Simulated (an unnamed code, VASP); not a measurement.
**TePtS in VASP and in the unnamed code**

INCAR

```
  PREC = Accurate
  ENCUT = 520
  EDIFF = 1E-6
  ISMEAR = 0
  SIGMA = 0.01
  LREAL = False
  LASPH = True
  NELM = 60
  ALGO = Normal
  ISIF = 2
  LWAVE = False
  LCHARG = False
  LDIPOL = True
  IDIPOL = 3
  DIPOL = 0.5 0.5 0.294
  GGA = PE
  NBANDS = 18
```

KPOINTS

```
regular mesh
0
Gamma
  12 12 1
```

POSCAR

```
TePtS
1.0
    3.8619408719      0.0000000000      0.0000000000
   -1.9309704359      3.3445389030      0.0000000000
    0.0000000000      0.0000000000     30.5757022432
Pt S Te
1 1 1
Direct
    0.3333333333      0.6666666667      0.2940919642
    0.6666666667      0.3333333333      0.3376786564
    0.6666666667      0.3333333333      0.2512835047
```

Input for the unnamed code:

```yaml
crystal:
  lattice:
    - [3.8619408719, 0.0, 0.0]
    - [-1.9309704359, 3.344538903, 0.0]
    - [0.0, 0.0, 30.5757022432]
  atoms:
    - { symbol: Pt, position: [0.3333333333, 0.6666666667, 0.2940919642] }
    - { symbol: S, position: [0.6666666667, 0.3333333333, 0.3376786564] }
    - { symbol: Te, position: [0.6666666667, 0.3333333333, 0.2512835047] }
  periodic: [true, true, false]
kpoints:
  mp_grid: { grid: [12, 12, 1] }
hamiltonian:
  xc: pbe
scf:
  occupations: { method: fixed }
output:
  optics:
    e_range: [0, 20]
    de: 0.1
    sigma: 0.25
    scissors: 0.6
    scheme: gaussian
    bands: { spectra_wanted_up_to: 20 }
  write_density: true
  write_potential: true
  elf: true
  volumetric_format: npy
```

Alike in both runs: task single point; functional PBE; k mesh 12 × 12 × 1; no spin polarisation.

```csv
,VASP,unnamed code
version,VASP 6.6.1,unnamed code
potentials or method,"VASP PAW PBE potentials, release 64 (Pt, S, Te)","plane waves, PAW"
plane-wave cutoff (eV),520,420
occupations,"gaussian, width 0.01 eV",fixed
valence electrons in the cell,22,40
```

```tsv
	VASP	unnamed code	unnamed code less VASP
gap on the k mesh at the Fermi level (eV)	0.25	0.25	-0.005
```

The two sets of potentials don't hold the same shells in valence. The unnamed code warned: «xc_potential_rough_in_thin_density».

Caveats: spin-orbit coupling is left out, which moves the levels of the heavy elements.

How long it took:

- unnamed code: 120 s of wall time on 2 threads of an AMD EPYC 7R13 (Zen 3), started by `dft run input.yaml --threads 2 --pin off --max-ram 20275MiB --backend cpu --events-out ev --progress --plain --runs-dir out`.

Each run was timed once on a shared host, so it is rough. A time includes anything else that the run computed. The unnamed code was a development build.
